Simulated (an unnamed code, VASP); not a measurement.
This is a calculation of NaLaMnMoO6 for VASP 6.6.1.

File INCAR:

```
PREC = Accurate
ENCUT = 520
EDIFF = 1E-7
ISMEAR = -1
SIGMA = 0.05
LREAL = F
LASPH = T
NELM = 100
ALGO = Normal
ISIF = 2
LWAVE = F
LCHARG = F
ISPIN = 2
MAGMOM = 0 0 4 1 0 0 0 0 0 0
LORBIT = 11
LMAXMIX = 6
GGA = PE
NBANDS = 56
KPAR = 4
```

The input KPOINTS:

```
regular mesh
0
Gamma
  7 7 7
```

POSCAR

```
NaLaMnMoO6
1.0
   -2.6673541989      2.6673541989      3.8192984834
    2.6673541989     -2.6673541989      3.8192984834
    2.6673541989      2.6673541989     -3.8192984834
Na La Mn Mo O
1 1 1 1 6
Direct
    0.2500000000      0.7500000000      0.5000000000
    0.7500000000      0.2500000000      0.5000000000
    0.5000000000      0.5000000000      0.0000000000
    0.0000000000      0.0000000000      0.0000000000
    0.2076600000      0.2960700000      0.5037100000
    0.2960500000      0.7923400000      0.0884100000
    0.7923600000      0.7039500000      0.4962900000
    0.7039300000      0.2076400000      0.9115900000
    0.2519400000      0.2519400000      0.0000000000
    0.7480600000      0.7480600000      0.0000000000
```

Potentials or basis: VASP PAW PBE potentials, release 64 (Na_pv, La, Mn_pv, Mo_sv, O).

The run is started by

```console
$ cat potpaw_PBE.64/Na_pv/POTCAR potpaw_PBE.64/La/POTCAR potpaw_PBE.64/Mn_pv/POTCAR potpaw_PBE.64/Mo_sv/POTCAR potpaw_PBE.64/O/POTCAR > POTCAR
$ mpirun -np 4 vasp_std > vasp.out
```

Question: Set up the same calculation for the unnamed code. Potentials there: unnamed-code PAW.

Answer: As run (the cutoff follows the program's own potentials):

Contents of input.yaml:

```yaml
crystal:
  lattice:
    - [-2.6673541989, 2.6673541989, 3.8192984834]
    - [2.6673541989, -2.6673541989, 3.8192984834]
    - [2.6673541989, 2.6673541989, -3.8192984834]
  atoms:
    - { symbol: Na, position: [0.25, 0.75, 0.5] }
    - { symbol: La, position: [0.75, 0.25, 0.5] }
    - { symbol: Mn, position: [0.5, 0.5, 0.0], spin: 4.0 }
    - { symbol: Mo, position: [0.0, 0.0, 0.0], spin: 1.0 }
    - { symbol: O, position: [0.20766, 0.29607, 0.50371] }
    - { symbol: O, position: [0.29605, 0.79234, 0.08841] }
    - { symbol: O, position: [0.79236, 0.70395, 0.49629] }
    - { symbol: O, position: [0.70393, 0.20764, 0.91159] }
    - { symbol: O, position: [0.25194, 0.25194, 0.0] }
    - { symbol: O, position: [0.74806, 0.74806, 0.0] }
hamiltonian:
  xc: pbe
  pseudopotentials: { kind: paw }
magnetization:
  spin_polarized: true
kpoints:
  mp_grid: { grid: [7, 7, 7] }
scf:
  occupations: { method: fermi_dirac, width: 0.05 }
output:
  forces: true
  stress: true
  eigenvalues: true
```

Potentials or basis: unnamed-code PAW.

Launch:

```bash
$ dft run input.yaml --threads 8 --pin off --max-ram 20480MiB --backend cpu --events-out ev --progress --plain --runs-dir out
```

Both were run:

|  | VASP | unnamed code | unnamed code less VASP |
| --- | --- | --- | --- |
| gap on the k mesh at the Fermi level (eV) | none | none | - |
| pressure (GPa) | 12.5 | 12.2 | -0.30 |
| largest component of the traceless stress (GPa) | 0.28 | 0.30 | +0.014 |
| rms of the force components (eV/Å) | 0.195 | 0.214 | +0.0190 |
| net moment per atom (μB) | 0.14 | 0.14 | -0.001 |
| size of the moment on the site where the two differ most (μB) | 0.59 | 0.37 | -0.225 |

Site moments also hang on the region over which each program counts them. Atom by atom the forces differ by 0.021 eV/Å (rms over components). A gap of «none» marks a metal or a gap that the smearing closes. The two sets of potentials don't hold the same shells in valence.

Caveats: a cell with one magnetic atom can't hold antiferromagnetic order, which such compounds often take; semilocal functionals often make such compounds metallic where correlation or magnetic order opens a gap, which also shifts bond lengths; the pressure holds a Pulay correction of +0.7 GPa for the finite cutoff (unnamed code); the starting moments weren't kept (unnamed code). The runs have no spin-orbit coupling, so splittings on La are missing.

How long it took:

|  | VASP | unnamed code |
| --- | --- | --- |
| wall time | not given | 20 s |
| run on | 4 cores (one MPI rank each) | 8 threads |
| processor | Intel Xeon Platinum 8488C (Sapphire Rapids) | Arm Neoverse V1 |
| launch command | `mpirun -np 4 vasp_std > vasp.out` | `dft run input.yaml --threads 8 --pin off --max-ram 20480MiB --backend cpu --events-out ev --progress --plain --runs-dir out` |

Each time is that of a single run on a host shared with other jobs, which can slow it. A run may also have computed things that aren't shown. The unnamed code was a development build. These times show the scale of the cost.
